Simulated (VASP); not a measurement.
OSZICAR of a VASP run on AgSb (relaxed from the rocksalt structure, space group Fm-3m):

OSZICAR:
```
       N       E                     dE             d eps       ncg     rms          rms(c)
DAV:   1     0.303046644345E+02    0.30305E+02   -0.69520E+03  1136   0.112E+03
DAV:   2    -0.490955271388E+02   -0.79400E+02   -0.74228E+02  1244   0.223E+02
DAV:   3    -0.508806745463E+02   -0.17851E+01   -0.17665E+01  1340   0.370E+01
DAV:   4    -0.508914580893E+02   -0.10784E-01   -0.10781E-01  1264   0.318E+00
DAV:   5    -0.508915947016E+02   -0.13661E-03   -0.13661E-03  1380   0.378E-01    0.640E+00
DAV:   6    -0.466091869008E+02    0.42824E+01   -0.71398E+00  1196   0.365E+01    0.644E+00
DAV:   7    -0.466195870049E+02   -0.10400E-01   -0.44982E-01  1156   0.914E+00    0.322E+00
DAV:   8    -0.465958695904E+02    0.23717E-01   -0.18419E-01  1192   0.455E+00    0.646E-01
DAV:   9    -0.465911661519E+02    0.47034E-02   -0.13141E-01  1188   0.339E+00    0.113E-01
DAV:  10    -0.466271285229E+02   -0.35962E-01   -0.21095E-02  1184   0.127E+00    0.943E-02
DAV:  11    -0.466267001636E+02    0.42836E-03   -0.52957E-03  1264   0.794E-01    0.540E-02
DAV:  12    -0.466279272897E+02   -0.12271E-02   -0.14963E-03  1172   0.421E-01    0.266E-02
DAV:  13    -0.466279699569E+02   -0.42667E-04   -0.69567E-05  1264   0.938E-02    0.102E-02
DAV:  14    -0.466279697627E+02    0.19426E-06   -0.23516E-05  1224   0.569E-02    0.524E-03
DAV:  15    -0.466279775465E+02   -0.77839E-05   -0.51703E-06  1236   0.299E-02    0.360E-03
DAV:  16    -0.466279777499E+02   -0.20333E-06   -0.41079E-07  1316   0.641E-03    0.164E-03
DAV:  17    -0.466279778730E+02   -0.12317E-06   -0.96951E-08   752   0.366E-03    0.753E-04
DAV:  18    -0.466279779031E+02   -0.30122E-07   -0.67277E-08   756   0.305E-03
   1 F= -.46053439E+02 E0= -.46052673E+02  d E =-.460534E+02
```

Problem. Which electronic solver shows in the log?

Solution. It is blocked Davidson (ALGO = Normal, or the opening steps of other solvers). The INCAR had ALGO = Normal.

Problem. Can the final energy be trusted as converged?

Solution. The run converged. It stopped with EDIFF = 1E-7, NELM = 100, NSW = 40 and EDIFFG = -0.01 after 1 ionic step (r2SCAN meta-GGA, plane waves, VASP's PBE PAW potentials (set 64)).

The structure was generated: AgSb was put into the rocksalt type (Fm-3m), which need not be its known phase. It was relaxed first under an external pressure of 2 GPa, which this run keeps (PSTRESS = 20). F and E0 in the last line therefore include the PV term, while the energies in the DAV lines don't.
